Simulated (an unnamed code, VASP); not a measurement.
## Al26N27 (V_Al) in two plane-wave programs

One calculation is typed for both programs; each brings its own data sets. How far apart do they land? Of the first pair: The structure shown is the start of the unnamed-code relaxation below; VASP solves that cell, so the two are compared at the walk's first step.

Method: plane waves, with VASP 6.6.1 beside it; r2SCAN, in the unnamed code.

## Step 1: The starting structure

The cell holds 53 atoms: 26 Al and 27 N. Cell: a = 9.408 Å, b = 9.408 Å, c = 9.408 Å, α = 60.0°, β = 60.0°, γ = 60.0°. It derives from AlN (AlN (F-43m)). Nearest the centre at fractional (0.333, 0.667, 0.667): N43 at 1.88 Å, N35 at 1.90 Å, N41 at 1.92 Å, N44 at 1.96 Å, Al17 at 3.10 Å, Al9 at 3.10 Å, Al12 at 3.10 Å, Al26 at 3.10 Å. The cell carries charge −1.

As a file:

```xyz
53
Lattice="0.0000 6.6525 6.6525 6.6525 0.0000 6.6525 6.6525 6.6525 0.0000" Properties=species:S:1:pos:R:3 pbc="T T T"
Al    0.0498    6.6522    6.6482
Al    2.2102    2.2469    0.0398
Al    4.4135   11.0430    6.6602
Al    8.8496    6.6305    2.2575
Al    4.4130    2.2563    2.2401
Al    6.6849   11.0499    8.8641
Al   11.0904   13.2659   11.1186
Al    6.6712    8.8489   11.0462
Al    8.9035    4.4612    4.4613
Al    6.6516    8.8250    2.2393
Al    2.1809    4.4087    2.2392
Al   11.0376    6.6509    8.8682
Al    8.8754    8.8777    4.4841
Al    4.4141    4.4005    4.4646
Al    6.6442    6.6717    4.4804
Al   11.0924    8.8465    6.6964
Al    6.6601    4.4806    6.6717
Al   13.2931   11.1189   11.1245
Al    8.8403    6.6898   11.1025
Al   11.0793    8.8918   11.0433
Al    2.2507    4.4723    6.6504
Al    4.4030    6.6270    6.6237
Al    6.6451    8.9192    6.6579
Al   11.0537   11.0508    8.8732
Al    6.6316    6.6298    8.8307
Al    8.8880    8.8234    8.8710
N     1.0756    1.0802    1.0845
N     3.3150    3.3146    1.0614
N     5.5407    5.5833    1.0783
N     3.3649    1.0826    3.3084
N     5.5206    3.3100    3.3675
N     7.7957    5.5218    3.3551
N     5.5810    1.1371    5.5615
N     7.7784    3.2894    5.5728
N     9.9702    5.5259    5.5897
N     1.0598    3.3231    3.3167
N     3.3592    5.5399    3.2888
N     5.5796    7.7542    3.3604
N     3.3575    3.3604    5.5248
N     5.5745    5.5087    5.5619
N     7.7630    7.7921    5.5830
N     5.5718    3.3505    7.7948
N     7.7912    5.5837    7.7588
N    10.0274    7.7613    7.7730
N     1.1549    5.5587    5.5317
N     3.3473    7.7802    5.5850
N     5.5756   10.0165    5.5359
N     3.3400    5.5069    7.7303
N     5.5052    7.7898    7.7472
N     7.8019    9.9804    7.7322
N     5.5527    5.5124   10.0167
N     7.7541    7.7411   10.0240
N     9.9551    9.9730    9.9351
```

## Step 2: unnamed code: relaxation, r2SCAN

The unnamed code runs on its PAW soft_1 files.

The two programs are compared at the cell with which this relaxation starts, whose forces are those of its first step.

input.yaml

```yaml
crystal:
  lattice:
    - [0.0, 2.2175009, 2.2175009]
    - [2.2175009, 0.0, 2.2175009]
    - [2.2175009, 2.2175009, 0.0]
  atoms:
    - { symbol: Al, position: [0.0, 0.0, 0.0] }
    - { symbol: "N", position: [0.25, 0.25, 0.25] }
  supercell: [3, 3, 3]
  defects: [{ vacancy: 34 }]
total_charge: -1
basis:
  ecutwfc: 500
  xc_grid: 2
hamiltonian:
  xc: r2scan
  pseudopotentials: { kind: paw, paw: { folder: soft_1 } }
kpoints:
  mp_grid: { grid: [1, 1, 1], shift: [0.25, 0.25, 0.25] }
scf:
  occupations: { method: fermi_dirac, width: 0.01 }
  max_iter: 80
output:
  forces: true
  charged_corrections: { epsilon: 4.64, static_epsilon: 8.51 }
relax:
  f_tol: 0.02
  max_steps: 80
  random_displacement: { amplitude: 0.05, seed: 6151 }
checkpoint:
  write: "../qm1.relax_smeared.run"
  compress: false
  write_wavefunctions: true
  write_every: 100000
```

Command:

```sh
$ dft run input.yaml --threads 8 --pin off --max-ram 15073MiB --backend cpu --events-out ev --progress --plain --runs-dir out
```

Numbers of over 12 decimals in the logs are rounded to 6 here.

The program printed:

```text
Engine: dft, x86_64-unknown-linux-gnu
Pseudopotentials: kind: paw
Pseudopotential: Al, paw, valence charge 3, recommended cutoff 500 eV (meta_gga), soft_1/Al.paw
Pseudopotential: N, paw, valence charge 5, recommended cutoff 500 eV (meta_gga), soft_1/N.paw
Functional definition: r2SCAN
  parameter k0 = 0.174
  parameter k1 = 0.065
  parameter a1 = 4.9479
  exchange = r2scan_x(k0 = k0, k1 = k1, a1 = a1)
  correlation = r2scan_c
Crystal: 53 atoms, lattice volume = 588.824 Å³
Basis set: ecut = 500 eV, 15065 PW (Γ), exchange–correlation on 144×144×144 points (8 copies of the dense FFT grid, shifted against one another)
Bands: 160, of which v1, the nominal top of the filled ones, is band 107 counted from 1 (106 counted from 0)
Symmetry: 1 space group operations
k-points: 1
Non-local potential: Al, projectors of the file, l = 0: 2, l = 1: 2, l = 2: 1
Non-local potential: N, projectors of the file, l = 0: 2, l = 1: 2, l = 2: 1
PAW form: soft (Blöchl's): semilocal exchange-correlation on the pseudo side does not see the compensation charge
PAW frozen core: Al, regenerated for the run's functional (the file was generated under x = pbe(κ = 0.804, μ = 0.219515), c = pbe(β = 0.066725))
PAW frozen core: N, regenerated for the run's functional (the file was generated under x = pbe(κ = 0.804, μ = 0.219515), c = pbe(β = 0.066725))
PAW one-centre angular grid: Al, 302 points (default); XC on 160 Gauss nodes
PAW one-centre angular grid: N, 302 points (default); XC on 160 Gauss nodes
Initial density: superposition of atomic densities (chi_scale 0.1, normalization cell, long waves kept (reshape's long-wave potential 0.13 eV rms))
Initial wavefunctions: pseudopotential atomic-orbital guess
Functional: x = r2scan, c = r2scan; τ floored in thin density (d = 2e-4 eV/Å³)
SCF iter   1: F=—  HF=-24527.936864 eV  |F-HF|=—  |Δ(HF+E_count)|=         —  Δρ=1.23e-1  dr2=1.13e2  dr2_τ=1.27e1  ethr=3.10e-3  ⟨swp⟩=6.0  Hψ=702  notcnv=0  defer=24
preconditioner: auto → Resta (q_TF=auto, 2.305 Å⁻¹)  ε∞=3.4  [insulator: Δε(μ)=0.096 eV  Ē_g=14.489 eV  σ=0.010 eV  W_gap=0.98  n_scr=112 (ndim 8)  ℏωp=22.4 eV  f_vac=0.000  D(μ)=3.29/eV (n_scr^D=14)  ε∞_Penn≈3.4]
SCF iter   2: F=—  HF=-24504.868091 eV  |F-HF|=—  |Δ(HF+E_count)|=    2.31e1  Δρ=6.06e-2  dr2=2.28e1  dr2_τ=3.45e0  ethr=3.10e-3  ⟨swp⟩=3.0  Hψ=302  notcnv=0  defer=48
SCF iter   3: F=—  HF=-24507.477563 eV  |F-HF|=—  |Δ(HF+E_count)|=    2.61e0  Δρ=4.89e-2  dr2=1.70e1  dr2_τ=1.85e0  ethr=3.10e-3  ⟨swp⟩=3.0  Hψ=296  notcnv=0  defer=48
SCF iter   4: F=—  HF=-24505.141614 eV  |F-HF|=—  |Δ(HF+E_count)|=    2.34e0  Δρ=2.89e-2  dr2=5.82e0  dr2_τ=2.43e-1  ethr=3.10e-3  ⟨swp⟩=2.0  Hψ=201  notcnv=0  defer=48
SCF iter   5: F=—  HF=-24507.866949 eV  |F-HF|=—  |Δ(HF+E_count)|=    2.73e0  Δρ=4.06e-2  dr2=1.45e1  dr2_τ=1.04e0  ethr=2.72e-3  ⟨swp⟩=2.0  Hψ=271  notcnv=0  defer=48  recentre
SCF iter   6: F=—  HF=-24505.567719 eV  |F-HF|=—  |Δ(HF+E_count)|=    2.30e0  Δρ=2.63e-2  dr2=6.39e0  dr2_τ=2.93e-1  ethr=2.72e-3  ⟨swp⟩=2.0  Hψ=201  notcnv=0  defer=48
SCF iter   7: F=—  HF=-24505.544675 eV  |F-HF|=—  |Δ(HF+E_count)|=   2.30e-2  Δρ=2.57e-2  dr2=6.28e0  dr2_τ=1.80e-1  ethr=2.72e-3  ⟨swp⟩=1.0  Hψ=184  notcnv=0  defer=48
SCF iter   8: F=—  HF=-24505.228409 eV  |F-HF|=—  |Δ(HF+E_count)|=   3.16e-1  Δρ=1.93e-2  dr2=3.58e0  dr2_τ=4.30e-2  ethr=2.72e-3  ⟨swp⟩=1.0  Hψ=112  notcnv=0  defer=48
SCF iter   9: F=—  HF=-24505.571216 eV  |F-HF|=—  |Δ(HF+E_count)|=   3.43e-1  Δρ=2.52e-2  dr2=5.97e0  dr2_τ=2.35e-1  ethr=1.67e-3  ⟨swp⟩=2.0  Hψ=114  notcnv=0  defer=48
SCF iter  10: F=—  HF=-24505.274620 eV  |F-HF|=—  |Δ(HF+E_count)|=   2.97e-1  Δρ=2.27e-2  dr2=5.14e0  dr2_τ=8.78e-2  ethr=1.67e-3  ⟨swp⟩=1.0  Hψ=184  notcnv=0  defer=48
SCF iter  11: F=—  HF=-24505.186438 eV  |F-HF|=—  |Δ(HF+E_count)|=   8.82e-2  Δρ=1.98e-2  dr2=3.57e0  dr2_τ=1.06e-1  ethr=1.67e-3  ⟨swp⟩=1.0  Hψ=112  notcnv=0  defer=48
SCF iter  12: F=—  HF=-24505.140668 eV  |F-HF|=—  |Δ(HF+E_count)|=   4.58e-2  Δρ=1.33e-2  dr2=1.62e0  dr2_τ=3.55e-2  ethr=1.67e-3  ⟨swp⟩=1.0  Hψ=112  notcnv=0  defer=48
SCF iter  13: F=—  HF=-24505.343497 eV  |F-HF|=—  |Δ(HF+E_count)|=   2.03e-1  Δρ=2.38e-2  dr2=5.57e0  dr2_τ=1.68e-1  ethr=7.55e-4  ⟨swp⟩=1.0  Hψ=112  notcnv=0  defer=48  recentre
SCF iter  14: F=—  HF=-24505.194329 eV  |F-HF|=—  |Δ(HF+E_count)|=   1.49e-1  Δρ=2.02e-2  dr2=3.86e0  dr2_τ=1.53e-1  ethr=7.55e-4  ⟨swp⟩=1.0  Hψ=184  notcnv=0  defer=48
SCF iter  15: F=—  HF=-24505.165651 eV  |F-HF|=—  |Δ(HF+E_count)|=   2.87e-2  Δρ=1.33e-2  dr2=1.66e0  dr2_τ=2.24e-2  ethr=7.55e-4  ⟨swp⟩=1.0  Hψ=112  notcnv=0  defer=48
SCF iter  16: F=—  HF=-24505.172347 eV  |F-HF|=—  |Δ(HF+E_count)|=   6.70e-3  Δρ=1.38e-2  dr2=1.77e0  dr2_τ=3.45e-2  ethr=7.55e-4  ⟨swp⟩=1.0  Hψ=112  notcnv=0  defer=48
[...]
atom  15  Al     0.00095493    -0.00085717    -0.00203333
  atom  16  N      0.00173764     0.00007501    -0.00114919
  atom  17  Al    -0.00295599     0.00125693     0.00101100
  atom  18  N     -0.00435727    -0.00324179    -0.00234788
  atom  19  Al     0.00017006     0.00050285     0.00009247
  atom  20  N     -0.00278527    -0.00127613     0.00036812
  atom  21  Al     0.00390933    -0.00022871     0.00020939
  atom  22  N      0.00001746    -0.00212510     0.00100739
  atom  23  Al     0.00113683     0.00442475     0.00000120
  atom  24  N      0.00096608    -0.00265274    -0.00053264
  atom  25  Al     0.00424488    -0.00020179    -0.00012679
  atom  26  N     -0.00150511     0.00135336    -0.00118586
  atom  27  Al    -0.00084097     0.00049993    -0.00068606
  atom  28  N     -0.00015980     0.00088206     0.00003399
  atom  29  Al    -0.00270889    -0.00128124    -0.00292139
  atom  30  N      0.00089105    -0.00086828     0.00223931
  atom  31  Al     0.00237172     0.00091868     0.00252481
  atom  32  N      0.00097215    -0.00110317    -0.00403887
  atom  33  Al    -0.00462290    -0.00461468    -0.00163207
  atom  34  N      0.00162919     0.00149488     0.00152840
  atom  35  N     -0.00711163    -0.00260285     0.00064330
  atom  36  Al    -0.00015054    -0.00101959     0.00023594
  atom  37  N     -0.00004482     0.00017386     0.00081333
  atom  38  Al    -0.00031470    -0.00049441    -0.00014572
[...]
atom  46  Al    -0.00119731     0.00115148     0.00427325
  atom  47  N     -0.00142796     0.00144371    -0.00023759
  atom  48  Al    -0.00139503     0.00041986     0.00138155
  atom  49  N      0.00059424    -0.00080722     0.00008611
  atom  50  Al     0.00017704     0.00024837     0.00146377
  atom  51  N     -0.00095187     0.00077824     0.00173617
  atom  52  Al     0.00092186    -0.00398755    -0.00220726
  atom  53  N      0.00388853    -0.00003085     0.00029919
  max |Σ_I F_I| component: 1.45e-2 eV/Å
--- Charged-cell corrections in eV (Makov–Payne, q = -1.000 e, ε = 8.510) ---
  F (periodic)     = -24507.515603  (uncorrected; the corrections below are reported, never added to it)
  E_corr1          = +0.291544  (monopole, q²α_M/2εL)
  F Makov-Payne    = -24507.224059  (F + E_corr1; no measured alignment; for a localised charge, not one spread in a band: unchecked)
  no potential alignment in this run, which stands beside a crystal: run the host's input off dft write-host-input, and read the two finished runs by dft place-levels (neither reads a slab, a wire or a sheet, whose cell leaves a vacuum)
--- Band table (eV) ---
  k-point 0: bands = [... 103 lower, 5.7855, 5.7865, 6.9211, 6.9512, 6.9598, 10.8841, 11.0175, 11.0709, ... 49 higher]
--- Relaxed structure (12 steps of the walk, 11 accepted, 0 SCFs on fresh bases) ---
  F+E_penalty+E_count = -24507.51560263 eV   max|allowed force component| = 7.215e-3 eV/Å
  atoms:
    - { symbol: Al, position: [0.000392328, 0.000314143, -0.00067506] }
    - { symbol: N, position: [0.083624, 0.084542, 0.083142] }
    - { symbol: Al, position: [0.000546726, 0.000306149, 0.333346] }
    - { symbol: N, position: [0.083588, 0.085156, 0.416127] }
    - { symbol: Al, position: [0.00177592, 0.000783411, 0.665995] }
    - { symbol: N, position: [0.083048, 0.085786, 0.749860] }
    - { symbol: Al, position: [0.00069143, 0.334872, -0.000991001] }
    - { symbol: N, position: [0.083618, 0.417712, 0.083880] }
    - { symbol: Al, position: [0.000108411, 0.334292, 0.332963] }
    - { symbol: N, position: [0.083276, 0.417670, 0.416956] }
    - { symbol: Al, position: [-0.000146076, 0.334538, 0.666901] }
    - { symbol: N, position: [0.083684, 0.417976, 0.749558] }
    - { symbol: Al, position: [0.00207636, 0.667428, -0.00109365] }
    - { symbol: N, position: [0.082627, 0.750702, 0.085056] }
    - { symbol: Al, position: [-0.000901353, 0.667594, 0.333756] }
    - { symbol: N, position: [0.083179, 0.750757, 0.416292] }
    - { symbol: Al, position: [0.000410265, 0.668126, 0.666548] }
    - { symbol: N, position: [0.052554, 0.762260, 0.760488] }
    - { symbol: Al, position: [0.334555, 0.000530569, -0.00177636] }
    - { symbol: N, position: [0.417000, 0.085013, 0.082329] }
    - { symbol: Al, position: [0.333113, 0.000589525, 0.333081] }
    - { symbol: N, position: [0.416205, 0.084256, 0.416757] }
    - { symbol: Al, position: [0.333726, -0.00197058, 0.668011] }
    - { symbol: N, position: [0.416693, 0.085032, 0.748993] }
    - { symbol: Al, position: [0.333302, 0.335760, -0.00113808] }
    - { symbol: N, position: [0.416326, 0.416985, 0.084694] }
    - { symbol: Al, position: [0.333198, 0.333444, 0.333497] }
    - { symbol: N, position: [0.416516, 0.417232, 0.416129] }
    - { symbol: Al, position: [0.333692, 0.334341, 0.666266] }
    - { symbol: N, position: [0.428217, 0.384991, 0.760517] }
    - { symbol: Al, position: [0.333119, 0.667612, -0.00204287] }
    - { symbol: N, position: [0.416900, 0.750907, 0.082342] }
    - { symbol: Al, position: [0.332841, 0.666924, 0.332158] }
    - { symbol: N, position: [0.428349, 0.762332, 0.378623] }
    - { symbol: N, position: [0.425817, 0.761023, 0.762545] }
    - { symbol: Al, position: [0.666829, 0.000780875, -0.0012436] }
    - { symbol: N, position: [0.750041, 0.084332, 0.083413] }
    - { symbol: Al, position: [0.665742, 2.8590760131341764e-5, 0.333748] }
    - { symbol: N, position: [0.750255, 0.084415, 0.416231] }
    - { symbol: Al, position: [0.666294, 0.000184863, 0.667185] }
    - { symbol: N, position: [0.751024, 0.084729, 0.749125] }
    - { symbol: Al, position: [0.665951, 0.334675, -0.000707033] }
    - { symbol: N, position: [0.750342, 0.417730, 0.083147] }
    - { symbol: Al, position: [0.666102, 0.334657, 0.333324] }
    - { symbol: N, position: [0.750965, 0.417668, 0.416146] }
    - { symbol: Al, position: [0.666666, 0.335525, 0.665992] }
    - { symbol: N, position: [0.750964, 0.417623, 0.749857] }
    - { symbol: Al, position: [0.666573, 0.668668, -0.0018373] }
    - { symbol: N, position: [0.751255, 0.750988, 0.082228] }
    - { symbol: Al, position: [0.666619, 0.667184, 0.333097] }
    - { symbol: N, position: [0.749882, 0.750531, 0.416938] }
    - { symbol: Al, position: [0.663406, 0.668510, 0.668289] }
    - { symbol: N, position: [0.751321, 0.750669, 0.748950] }
```

Wall time 99 s (8 threads of AMD EPYC 7R43 (Zen 3), shared host); peak memory 1.3 GiB.

Reading the cycles: dr2 is the Hartree energy of the density residual (eV), the measure of convergence; HF is the Harris–Foulkes estimate of the energy, which meets the free energy F at convergence.

[end of part 1 of 3]

[Lines on the potential files, build, host, timing and source positions are cut from VASP's logs without a mark.]

[Logs are printed without paths, hosts, clocks, repeated set-up lines and the standing remarks that a program may print on its own settings, such as how far it seeks lower states.]

[Hosts, paths, dates, database ids (printed as entryN), source tags and the programs' standing remarks are cut or masked in the printed files.]

[VASP runs that did not converge can be left out without a line of their own.]
